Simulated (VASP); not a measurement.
# ScCd (Fm-3m) in VASP: notebook

The runs below take ScCd through relaxation of cell and atoms, with r2SCAN.

Program: VASP 6.6.1. These are calculated values, not measurements. Logs are shortened: lines on timing, memory, paths and dates and some standing lists are left out, and cuts for length are marked.

## 1. The cell of the first run

The structure is cubic, space group Fm-3m (No. 225). Conventional cell: a = 5.730 Å, b = 5.730 Å, c = 5.730 Å, α = 90.00°, β = 90.00°, γ = 90.00°. Sc (site symmetry m-3m) has 6 Cd at 2.87 Å within 3.8 Å. Within 3.8 Å of Cd (site symmetry m-3m) lie 6 Sc at 2.87 Å.

## 2. Relaxation of cell and atoms, r2SCAN

POSCAR reads:

```
ScCd
1.0
    0.0000000000      2.8650000000      2.8650000000
    2.8650000000      0.0000000000      2.8650000000
    2.8650000000      2.8650000000      0.0000000000
Sc Cd
1 1
Direct
    0.0000000000      0.0000000000      0.0000000000
    0.5000000000      0.5000000000      0.5000000000
```

INCAR.step1 reads:

```
PREC     = Accurate       # precision mode
ENCUT    = 550            # plane-wave cutoff, eV
ISMEAR   = -1             # smearing method
SIGMA    = 0.05           # smearing width, eV
LREAL    = F              # projectors in reciprocal space
LASPH    = T              # aspherical terms in the spheres
NELM     = 120            # most SCF steps
GGA      = PE             # functional
ALGO     = Normal         # electronic algorithm
EDIFF    = 1E-5           # SCF threshold, eV
LWAVE    = T              # write WAVECAR
LCHARG   = F              # write CHGCAR
GGA_COMPAT= F            
IBRION   = 2              # ionic algorithm
ISIF     = 3              # what is computed and relaxed
EDIFFG   = -0.005         # ionic threshold
NELMIN   = 4            
NSW      = 100            # ionic steps
```

INCAR.step2 reads:

```
PREC     = Accurate       # precision mode
ENCUT    = 550            # plane-wave cutoff, eV
EDIFF    = 1E-7           # SCF threshold, eV
ISMEAR   = -1             # smearing method
SIGMA    = 0.05           # smearing width, eV
LREAL    = F              # projectors in reciprocal space
LASPH    = T              # aspherical terms in the spheres
NELM     = 120            # most SCF steps
ALGO     = Normal         # electronic algorithm
ISIF     = 3              # what is computed and relaxed
LWAVE    = F              # write WAVECAR
LCHARG   = F              # write CHGCAR
METAGGA  = R2SCAN         # meta-GGA
LMIXTAU  = T            
IBRION   = 2              # ionic algorithm
NSW      = 60             # ionic steps
EDIFFG   = -0.01          # ionic threshold
ISTART   = 1            
GGA_COMPAT= F            
NELMIN   = 4
```

KPOINTS reads:

```
regular mesh
0
Gamma
  8 8 8
```

Potentials or basis: VASP PAW PBE potentials, release 64 (Sc_sv, Cd).

Run with:

```console
> cat potpaw_PBE.64/Sc_sv/POTCAR potpaw_PBE.64/Cd/POTCAR > POTCAR
> cp INCAR.step1 INCAR
> mpirun -np 1 vasp_std > vasp.out
> cp INCAR.step2 INCAR
> mpirun -np 1 vasp_std > vasp.out
```

OUTCAR:

```text
PREC = Accurate
   ENCUT = 550
   EDIFF = 1E-7
   ISMEAR = -1
   LREAL = F
   LASPH = T
   NELM = 120
   ISIF = 3
   METAGGA = R2SCAN
   IBRION = 2
   NSW = 60
   EDIFFG = -0.01
   ISTART = 1
   NELMIN = 4

 ion  position               nearest neighbor table
   1  0.000  0.000  0.000-   2 2.87   2 2.87   2 2.87   2 2.87   2 2.87   2 2.87
   2  0.500  0.500  0.500-   1 2.87   1 2.87   1 2.87   1 2.87   1 2.87   1 2.87

  LATTYP: Found a face centered cubic cell.
 ALAT       =     5.7300000000

  Lattice vectors:

 A1 = (   0.0000000000,   2.8650000000,   2.8650000000)
 A2 = (   2.8650000000,   0.0000000000,   2.8650000000)
 A3 = (   2.8650000000,   2.8650000000,   0.0000000000)

Analysis of symmetry for initial positions (statically):
=====================================================================
 Subroutine PRICEL returns:
 Original cell was already a primitive cell.

 Routine SETGRP: Setting up the symmetry group for a
 face centered cubic supercell.

 Subroutine GETGRP returns: Found 48 space group operations
 (whereof 48 operations were pure point group operations)
 out of a pool of 48 trial point group operations.

The static configuration has the point symmetry O_h .

Analysis of symmetry for dynamics (positions and initial velocities):
=====================================================================
 Subroutine PRICEL returns:
 Original cell was already a primitive cell.

 Routine SETGRP: Setting up the symmetry group for a
 face centered cubic supercell.

 Subroutine GETGRP returns: Found 48 space group operations
 (whereof 48 operations were pure point group operations)
 out of a pool of 48 trial point group operations.

The dynamic configuration has the point symmetry O_h .

 Subroutine INISYM returns: Found 48 space group operations
 (whereof 48 operations are pure point group operations),
 and found     1 'primitive' translations

----------------------------------------------------------------------------------------

                                     Primitive cell

  volume of cell :      47.0331

  direct lattice vectors                    reciprocal lattice vectors
     0.000000000  2.865000000  2.865000000    -0.174520070  0.174520070  0.174520070
     2.865000000  0.000000000  2.865000000     0.174520070 -0.174520070  0.174520070
     2.865000000  2.865000000  0.000000000     0.174520070  0.174520070 -0.174520070

  length of vectors
     4.051721856  4.051721856  4.051721856     0.302277628  0.302277628  0.302277628

  position of ions in fractional coordinates (direct lattice)
     0.000000000  0.000000000  0.000000000
     0.500000000  0.500000000  0.500000000

  ion indices of the primitive-cell ions
   primitive index   ion index
                 1           1
                 2           2

----------------------------------------------------------------------------------------

 KPOINTS: regular mesh

Automatic generation of k-mesh.
 Grid dimensions read from file:
 generate k-points for:    8    8    8

 Generating k-lattice:

  Cartesian coordinates                     Fractional coordinates (reciprocal lattice)
    -0.021815009  0.021815009  0.021815009     0.125000000  0.000000000  0.000000000
     0.021815009 -0.021815009  0.021815009     0.000000000  0.125000000  0.000000000
     0.021815009  0.021815009 -0.021815009     0.000000000  0.000000000  0.125000000

  Length of vectors
     0.037784703  0.037784703  0.037784703

  Shift w.r.t. Gamma in fractional coordinates (k-lattice)
     0.000000000  0.000000000  0.000000000

 Subroutine IBZKPT returns following result:
 ===========================================

 Found     29 irreducible k-points:

 Following reciprocal coordinates:
            Coordinates               Weight
  0.000000  0.000000  0.000000      1.000000
  0.125000  0.000000  0.000000      8.000000
  0.250000  0.000000  0.000000      8.000000
  0.375000  0.000000  0.000000      8.000000
  0.500000  0.000000  0.000000      4.000000
  0.125000  0.125000  0.000000      6.000000
[... 16 lines left out ...]
  0.500000  0.250000  0.125000     48.000000
 -0.375000  0.250000  0.125000     24.000000
 [... further k-points ...]
   k-points           NKPTS =     29   k-points in BZ     NKDIM =     29   number of bands    NBANDS=     15
   number of dos      NEDOS =    301   number of ions     NIONS =      2
   total plane-waves  NPLWV =  32768
   dimension x,y,z NGX =    32 NGY =   32 NGZ =   32
   dimension x,y,z NGXF=    64 NGYF=   64 NGZF=   64
   ions per type =               1   1
   NGX,Y,Z   is equivalent  to a cutoff of  13.13, 13.13, 13.13 a.u.
   NGXF,Y,Z  is equivalent  to a cutoff of  26.26, 26.26, 26.26 a.u.
 SYSTEM =  unknown system
   PREC   = accura    normal or accurate (medium, high low for compatibility)
   ISTART =      1    job   : 0-new  1-cont  2-samecut
   ICHARG =      0    charge: 1-file 2-atom 10-const
   ISPIN  =      1    spin polarized calculation?
   LNONCOLLINEAR =      F non collinear calculations
   LSORBIT =      F    spin-orbit coupling
   LASPH  =      T    aspherical Exc in radial PAW
   ENCUT  =  550.0 eV  40.42 Ry    6.36 a.u.   7.75  7.75  7.75*2*pi/ulx,y,z
   NELM   =    120;   NELMIN=  4; NELMDL=  0     # of ELM steps
   EDIFF  = 0.1E-06   stopping-criterion for ELM
   LREAL  =      F    real-space projection
   EDIFFG = -.1E-01   stopping-criterion for IOM
   NSW    =     60    number of steps for IOM
   IBRION =      2    ionic relax: 0-MD 1-quasi-New 2-CG
   NFREE  =      1    steps in history (QN), initial steepest desc. (CG)
   ISIF   =      3    stress and relaxation
   ISYM   =      2    0-nonsym 1-usesym 2-fastsym
   POTIM  = 0.5000    time-step for ionic-motion
   TEBEG  =    0.0;   TEEND  =   0.0 temperature during run
   PSTRESS=    0.0 pullay stress
   NELECT =      23.0000    total number of electrons
   NUPDOWN=      -1.0000    fix difference up-down
   EMIN   =  10.00;   EMAX   =-10.00  energy-range for DOS
   EFERMI =   0.00;   METHOD = LEGACY
   ISMEAR =    -1;   SIGMA  =   0.05  broadening in eV -4-tet -1-fermi 0-gaus
   EFERMI_NEDOS =   21; number of points for ismear=-14 and -15
   IALGO  =     38    algorithm
   IMIX   =      4    mixing-type and parameters
     AMIX     =   0.40;   BMIX     =  1.00
     AMIX_MAG =   1.60;   BMIX_MAG =  1.00
  volume/ion in A,a.u.               =      23.52       158.70
  Fermi-wavevector in a.u.,A,eV,Ry     =   1.289782  2.437334 22.633787  1.663536
  Thomas-Fermi vector in A             =   2.421653
   LORBIT       =      0    0 simple, 1 ext, 2 COOP (PROOUT), +10 PAW based schemes
   METAGGA = R2SCAN    functional components
   LHFCALC =     F    Hartree Fock is set to
   AEXX    =    0.0000 exact exchange contribution
   IVDW    =     0    specifies the selected vdW correction
   LEPSILON=     F    determine dielectric tensor
   LRPA    =     F    only Hartree local field effects (RPA)
 conjugate gradient relaxation of ions
 non-spin polarized calculation
  energy-cutoff  :      550.00
  volume of cell :       47.03
 maximum number of plane-waves:      1411
   NGX = 15   NGY = 15   NGZ = 15

--------------------------------------- Ionic step        1  -------------------------------------------

 number of electron      22.9999995 magnetization

 Free energy of the ion-electron system (eV)
  ---------------------------------------------------
  ext. energy  EPLUGINS =         0.00000000
  ---------------------------------------------------
  free energy    TOTEN  =       -31.21870966 eV

  energy without entropy =      -31.20372059  energy(sigma->0) =      -31.21121512

------------------------ aborting loop because EDIFF is reached ----------------------------------------

  FORCE on cell =-STRESS in cart. coord.  units (eV):
  Direction    XX          YY          ZZ          XY          YZ          ZX
  --------------------------------------------------------------------------------------
  -------------------------------------------------------------------------------------
  Total        1.0529298      1.0529298      1.0529298     -0.0000000     -0.0000000      0.0000000
  in kB       35.8679156     35.8679156     35.8679156     -0.0000000     -0.0000000      0.0000000
  external PRESSURE =      35.8679156 kB  Pullay stress =       0.0000000 kB
[... 57 lines left out ...]
  energy  without entropy=      -31.2286869080  energy(sigma->0) =      -31.23666776

--------------------------------------- Ionic step        3  -------------------------------------------

 number of electron      23.0000003 magnetization

 Free energy of the ion-electron system (eV)
  ---------------------------------------------------
  ext. energy  EPLUGINS =         0.00000000
  ---------------------------------------------------
  free energy    TOTEN  =       -31.24770519 eV

  energy without entropy =      -31.23202045  energy(sigma->0) =      -31.23986282

 E-fermi :   2.8648     XC(G=0): -10.8115

 val. band max:        2.8527508372   @ k =   0.2500   0.0000   0.0000
 cond. band min:       2.9508923919   @ k =   0.5000   0.0000   0.0000
 fundamental gap:      0.0981415547
 Fermi energy:         2.8648207305

 k-point     1 :       0.0000    0.0000    0.0000
  band No.  band energies     occupation
      1     -49.5633      2.00000
      2     -27.1930      2.00000
      3     -27.1930      2.00000
      4     -27.1930      2.00000
      5      -6.5092      2.00000
      6      -6.5092      2.00000
      7      -6.3689      2.00000
      8      -6.3689      2.00000
      9      -6.3689      2.00000
     10      -4.3219      2.00000
     11       4.1517      0.00000
     12       4.1517      0.00000
     13       4.1517      0.00000
     14       4.7333      0.00000
     15       4.7333      0.00000
[... 397 lines left out ...]
 k-point    24 :      -0.3750    0.2500    0.1250
  band No.  band energies     occupation
      1     -49.5602      2.00000
      2     -27.2265      2.00000
      3     -27.2094      2.00000
      4     -27.2042      2.00000
      5      -6.4582      2.00000
      6      -6.3905      2.00000
      7      -6.3307      2.00000
      8      -6.2667      2.00000
      9      -6.1877      2.00000
     10      -0.7863      2.00000
     11       0.5382      2.00000
     12       2.4688      1.99927
     13       3.1444      0.00743
     14       4.8570      0.00000
     15       5.0238      0.00000

 [... further k-points ...]
[... 5 lines left out ...]
  --------------------------------------------------------------------------------------
  -------------------------------------------------------------------------------------
  Total        0.0062310      0.0062310      0.0062310     -0.0000000     -0.0000000      0.0000000
  in kB        0.2006430      0.2006430      0.2006430     -0.0000000     -0.0000000      0.0000000
  external PRESSURE =       0.2006430 kB  Pullay stress =       0.0000000 kB
[... 17 lines left out ...]
  FREE ENERGIE OF THE ION-ELECTRON SYSTEM (eV)
  ---------------------------------------------------
  free  energy   TOTEN  =       -31.2477051896 eV

  energy  without entropy=      -31.2320204515  energy(sigma->0) =      -31.23986282

 reached required accuracy - stopping structural energy minimisation
```

Run time: 2.5 min. Hardware: 1 thread of Intel Xeon 6975P-C (Granite Rapids), shared host; peak memory 0.21 GiB.

What came out:

| Item | Value |
| --- | --- |
| Free energy | -31.2477 eV |
| Relaxed volume | 24.88 Å³/atom |
| Relaxed cell | a = 4.128 Å, b = 4.128 Å, c = 4.128 Å, α = 60.00°, β = 60.00°, γ = 60.00° |
| Space group after relaxing (to 0.1 Å) | Fm-3m (No. 225) |
| Energy gained by relaxing | 14.5 meV/atom |
| Ionic steps | 3 |
| Pressure after relaxing | 0.0 GPa |
| Band gap on the k mesh | zero (an odd number of electrons rules out a gap without spin polarisation) |

The path:
| step | energy change (eV) | largest force (eV/Å) | pressure (GPa) | volume (Å³) |
| --- | --- | --- | --- | --- |
| 1 | 0.0000 | 0.0000 | 3.59 | 47.03 |
| 2 | -0.0259 | 0.0000 | -1.01 | 50.71 |
| 3 | -0.0290 | 0.0000 | 0.02 | 49.76 |

Final structure:
```cif
data_structure
_symmetry_space_group_name_H-M 'P 1'
_symmetry_Int_Tables_number 1
_cell_length_a 4.1284
_cell_length_b 4.1284
_cell_length_c 4.1284
_cell_angle_alpha 60.000
_cell_angle_beta 60.000
_cell_angle_gamma 60.000
_cell_volume 49.76
loop_
_atom_site_label
_atom_site_type_symbol
_atom_site_fract_x
_atom_site_fract_y
_atom_site_fract_z
_atom_site_occupancy
Sc1 Sc 0.00000 0.00000 0.00000 1
Cd1 Cd 0.50000 0.50000 0.50000 1
```

Caveat: the PAW data sets were made with another functional, which shifts forces and pressure a little.

## 3. Relaxation of cell and atoms, r2SCAN, target pressure 10 GPa, at which the enthalpy is minimised

POSCAR is that of step 2.

INCAR.step1 reads:

```
  PREC = Accurate
  ENCUT = 550
  ISMEAR = -1
  SIGMA = 0.05
  LREAL = F
  LASPH = T
  NELM = 120
  GGA = PE
  ALGO = Normal
  EDIFF = 1E-5
  LWAVE = T
  LCHARG = F
  GGA_COMPAT = F
  IBRION = 2
  ISIF = 3
  EDIFFG = -0.005
  NELMIN = 4
  NSW = 100
```

INCAR.step2 reads:

```
  PREC = Accurate
  ENCUT = 550
  EDIFF = 1E-7
  ISMEAR = -1
  SIGMA = 0.05
  LREAL = F
  LASPH = T
  NELM = 120
  ALGO = Normal
  ISIF = 3
  LWAVE = F
  LCHARG = F
  METAGGA = R2SCAN
  LMIXTAU = T
  IBRION = 2
  NSW = 60
  EDIFFG = -0.01
  PSTRESS = 100.0
  ISTART = 1
  GGA_COMPAT = F
  NELMIN = 4
```

KPOINTS is that of step 2.

Potentials or basis: VASP PAW PBE potentials, release 64 (Sc_sv, Cd).

Run with:

```console
> cat potpaw_PBE.64/Sc_sv/POTCAR potpaw_PBE.64/Cd/POTCAR > POTCAR
> cp INCAR.step1 INCAR
> mpirun -np 1 vasp_std > vasp.out
> cp INCAR.step2 INCAR
> mpirun -np 1 vasp_std > vasp.out
```

Run time: 2.8 min. Hardware: 1 thread of Intel Xeon 6975P-C (Granite Rapids), shared host; peak memory 0.22 GiB.

The run converged. Its results:

* Free energy: -31.0765 eV
* Relaxed volume: 21.78 Å³/atom
* Relaxed cell: a = 3.949 Å, b = 3.949 Å, c = 3.949 Å, α = 60.00°, β = 60.00°, γ = 60.00°
* Space group after relaxing (to 0.1 Å): Fm-3m (No. 225)
* Energy change on relaxing (the run minimises the enthalpy): +71.1 meV/atom
* Ionic steps: 3
* Pressure after relaxing: 10.0 GPa
* Band gap on the k mesh: zero (an odd number of electrons rules out a gap without spin polarisation)

Step by step:
```tsv
step	energy change (eV)	largest force (eV/Å)	pressure (GPa)	volume (Å³)
1	0.0000	0.0000	3.59	47.03
2	0.3599	0.0000	16.75	40.91
3	0.1422	0.0000	9.96	43.56
```

Final structure:
```
CELL_PARAMETERS angstrom
0.00000 2.79265 2.79265
2.79265 0.00000 2.79265
2.79265 2.79265 0.00000
ATOMIC_POSITIONS crystal
Sc 0.00000 0.00000 0.00000
Cd 0.50000 0.50000 0.50000
```

Levels at points of the mesh, in eV from the Fermi level:
| k point | band 8 | band 9 | band 10 | band 11 | band 12 | band 13 | band 14 | band 15 |
| --- | --- | --- | --- | --- | --- | --- | --- | --- |
| (0.00, 0.00, 0.00) | -9.55 | -9.55 | -7.74 | 1.50 | 1.50 | 1.50 | 2.27 | 2.27 |
| (0.50, 0.00, 0.00) | -9.31 | -9.31 | -3.87 | -3.37 | 0.07 | 0.07 | 2.33 | 2.33 |
| (0.50, 0.50, 0.00) | -9.23 | -9.23 | -4.01 | -1.91 | 0.33 | 2.66 | 2.68 | 2.69 |

Caveat: the cell is relaxed towards a set pressure, so the run minimises the enthalpy, not the energy; the PAW data sets were made with another functional, which shifts forces and pressure a little.

The gap in the log of VASP goes by the Fermi energy; the results here count the filled bands.